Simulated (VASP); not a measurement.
Method: r2SCAN meta-GGA, VASP's PBE PAW potentials (set 64) (plane waves; VASP).

Gaps are without spin-orbit coupling.

```json
{
  "volume_per_atom": "14.64 Å³/atom",
  "band gap (over mesh and band path)": "2.03 eV",
  "smallest direct gap (over mesh and band path)": "3.41 eV"
}
```

Task: Which relaxed crystal gives these values?
A) SrBrF, P4/nmm (129)
B) TlGaSe2, I4/mcm (140)
C) KMnF3, Pm-3m (221)
D) MoS2, P6_3/mmc (194)

Result: C, KMnF3, Pm-3m (221), computed in ferromagnetic order (the real crystal orders antiferromagnetically at low temperature, which changes the gaps)
